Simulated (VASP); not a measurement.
These are TPSS meta-GGA, VASP's PBE PAW potentials (set 64) (plane waves; VASP) values and carry that method's errors.

The input files of a VASP run:

POSCAR:
```
Ga
1
    2.2226657671    -3.8176655205    -0.0000000000
    2.2226657671     3.8176655205     0.0000000000
    0.0000000000     0.0000000000     4.5445962905
Ga
4
Direct
  0.1552454968   0.8447545032   0.9188163069
  0.3447545032   0.6552454968   0.4188163069
  0.6552454968   0.3447545032   0.5811836931
  0.8447545032   0.1552454968   0.0811836931
```

**KPOINTS**
```
Regular mesh
0
gamma
  7 7 6
0 0 0
```

**INCAR**
```
EDIFF  =  1E-6
LASPH  =  T
SYSTEM  =  Ga
PREC  =  Accurate
SIGMA  =  0.1
LWAVE  =  F
ISIF  =  3   # ions, shape and volume
LCHARG  =  F
EDIFFG  =  -0.02
ISMEAR  =  1
LREAL  =  F
ENCUT  =  520   # plane-wave cut-off (eV)
NELM  =  100
LMAXMIX  =  4   # l cut-off of mixed one-centre charges
ALGO  =  Normal
IBRION  =  2   # conjugate gradients
METAGGA  =  TPSS
NSW  =  60   # most ionic steps
LMIXTAU  =  T
```

POTCAR, in this order: Ga_d (PBE.64 set). Program: vasp_std.

Output

**OSZICAR**
```
       N       E                     dE             d eps       ncg     rms          rms(c)
DAV:   1     0.320050400267E+03    0.32005E+03   -0.27283E+04  4022   0.331E+03
DAV:   2    -0.407559091902E+01   -0.32413E+03   -0.31881E+03  4031   0.579E+02
DAV:   3    -0.443882674818E+02   -0.40313E+02   -0.39913E+02  4507   0.169E+02
DAV:   4    -0.455240123370E+02   -0.11357E+01   -0.11278E+01  4549   0.338E+01
DAV:   5    -0.455479399262E+02   -0.23928E-01   -0.23920E-01  4774   0.474E+00    0.312E+00
DAV:   6    -0.401703103377E+02    0.53776E+01   -0.17124E+01  3975   0.386E+01    0.160E+00
DAV:   7    -0.431176319371E+02   -0.29473E+01   -0.33340E+00  4283   0.130E+01    0.823E-01
DAV:   8    -0.431478639136E+02   -0.30232E-01   -0.21531E-01  4660   0.436E+00    0.271E-01
DAV:   9    -0.431852749124E+02   -0.37411E-01   -0.49631E-02  5235   0.134E+00    0.111E-01
DAV:  10    -0.431892458540E+02   -0.39709E-02   -0.15150E-02  4178   0.726E-01    0.606E-02
DAV:  11    -0.431918888385E+02   -0.26430E-02   -0.23622E-03  4423   0.355E-01    0.351E-02
DAV:  12    -0.431922033904E+02   -0.31455E-03   -0.91361E-04  4304   0.254E-01    0.928E-03
DAV:  13    -0.431923073457E+02   -0.10396E-03   -0.14303E-04  4346   0.961E-02    0.495E-03
DAV:  14    -0.431923308203E+02   -0.23475E-04   -0.24509E-05  3585   0.355E-02    0.167E-03
DAV:  15    -0.431923372602E+02   -0.64398E-05   -0.64839E-06  3203   0.196E-02    0.725E-04
DAV:  16    -0.431923363087E+02    0.95145E-06   -0.11023E-06  3044   0.875E-03
   1 F= -.43192336E+02 E0= -.43192302E+02  d E =-.431923E+02
       N       E                     dE             d eps       ncg     rms          rms(c)
DAV:   1    -0.432061015678E+02   -0.13764E-01   -0.20330E-01  4689   0.597E+00    0.701E-01
DAV:   2    -0.431957290823E+02    0.10372E-01   -0.26532E-02  4822   0.229E+00    0.320E-01
DAV:   3    -0.431929416980E+02    0.27874E-02   -0.38303E-03  4936   0.797E-01    0.687E-02
DAV:   4    -0.431924964566E+02    0.44524E-03   -0.13215E-03  4052   0.376E-01    0.130E-02
DAV:   5    -0.431927328069E+02   -0.23635E-03   -0.40321E-04  4494   0.136E-01    0.614E-03
DAV:   6    -0.431927578540E+02   -0.25047E-04   -0.12932E-05  4629   0.259E-02    0.327E-03
DAV:   7    -0.431927730422E+02   -0.15188E-04   -0.13819E-05  3105   0.276E-02    0.989E-04
DAV:   8    -0.431927758055E+02   -0.27633E-05   -0.36001E-06  3322   0.146E-02    0.504E-04
DAV:   9    -0.431927758985E+02   -0.93043E-07   -0.50324E-07  2474   0.804E-03
   2 F= -.43192776E+02 E0= -.43192756E+02  d E =-.439590E-03
```

OUTCAR:
```
------------------------ aborting loop because EDIFF is reached ----------------------------------------
  FORCE on cell =-STRESS in cart. coord.  units (eV):
  Direction    XX          YY          ZZ          XY          YZ          ZX
  --------------------------------------------------------------------------------------
  Total        0.0125576      0.0058101      0.0169910      0.0000000      0.0000000      0.0000000
  in kB        0.2596162      0.1201189      0.3512727      0.0000000      0.0000000      0.0000000
  external PRESSURE =       0.2436693 kB  Pullay stress =       0.0000000 kB
  volume of cell :       77.50
      direct lattice vectors                 reciprocal lattice vectors
     2.224227688 -3.828125450  0.000000000     0.224797130 -0.130612230 -0.000000000
     2.224227688  3.828125450 -0.000000000     0.224797130  0.130612230  0.000000000
     0.000000000 -0.000000000  4.550826429     0.000000000  0.000000000  0.219740308
 POSITION                                       TOTAL-FORCE (eV/Angst)
 -----------------------------------------------------------------------------------
      2.22423      2.63883      4.18129         0.000000      0.003753      0.004649
      2.22423      1.18930      1.90588         0.000000     -0.003753      0.004649
      2.22423     -1.18930      2.64495         0.000000      0.003753     -0.004649
      2.22423     -2.63883      0.36954         0.000000     -0.003753     -0.004649
 -----------------------------------------------------------------------------------
    total drift:                                0.000000      0.000000      0.000000
  FREE ENERGIE OF THE ION-ELECTRON SYSTEM (eV)
  ---------------------------------------------------
  free  energy   TOTEN  =       -43.1927758985 eV

  energy  without entropy=      -43.1927169410  energy(sigma->0) =      -43.19275625

 reached required accuracy - stopping structural energy minimisation
```
(Selected blocks of OUTCAR.)

CONTCAR:
```
Ga
   1.00000000000000
     2.2242276884271601   -3.8281254499089763    0.0000000000000000
     2.2242276884271601    3.8281254499089763   -0.0000000000000000
     0.0000000000000000   -0.0000000000000000    4.5508264289113542
  Ga
     4
Direct
     0.1553367859780407    0.8446632140219592    0.9187977518822235
     0.3446632140219593    0.6553367859780408    0.4187977518822235
     0.6553367859780408    0.3446632140219593    0.5812022481177765
     0.8446632140219592    0.1553367859780407    0.0812022481177765
```

File OUTCAR:
```
 val. band max:        5.1065422441   @ k =   0.2857   0.2857   0.0000

 cond. band min:       5.1617085504   @ k =  -0.2857   0.1429   0.1667


 Fermi energy:         5.1481497907

 k-point     1 :       0.0000    0.0000    0.0000
  band No.  band energies     occupation
      1     -10.1734      2.00000
      2     -10.1567      2.00000
      3     -10.1166      2.00000
      4     -10.1043      2.00000
      5     -10.0978      2.00000
      6     -10.0671      2.00000
      7     -10.0102      2.00000
      8      -9.9515      2.00000
      9      -9.9203      2.00000
     10      -9.9014      2.00000
     11      -9.8989      2.00000
     12      -9.8956      2.00000
     13      -9.8779      2.00000
     14      -9.8453      2.00000
     15      -9.8123      2.00000
     16      -9.7629      2.00000
     17      -9.7085      2.00000
     18      -9.7052      2.00000
     19      -9.6727      2.00000
     20      -9.5962      2.00000
     21      -6.1267      2.00000
     22       0.7075      2.00000
     23       1.2015      2.00000
     24       3.4456      2.00000
     25       3.5739      2.00000
     26       4.2477      2.00000
     27       5.9637     -0.00000
     28       6.0282     -0.00000
     29       6.2487     -0.00000
     30      10.3026      0.00000
     31      10.4702      0.00000

 k-point     2 :       0.1429    0.0000    0.0000
  band No.  band energies     occupation
      1     -10.1756      2.00000
      2     -10.1477      2.00000
      3     -10.1238      2.00000
      4     -10.1133      2.00000
      5     -10.0832      2.00000
      6     -10.0599      2.00000
      7     -10.0138      2.00000
      8      -9.9931      2.00000
      9      -9.9300      2.00000
     10      -9.9256      2.00000
     11      -9.8735      2.00000
     12      -9.8689      2.00000
     13      -9.8649      2.00000
     14      -9.8413      2.00000
     15      -9.8032      2.00000
     16      -9.7491      2.00000
     17      -9.7166      2.00000
...
```

The compound is Ga in the alpha structure. This run relaxes it. Symmetry was kept, so distortions that lower it aren't found. The start is the result of an earlier pass.
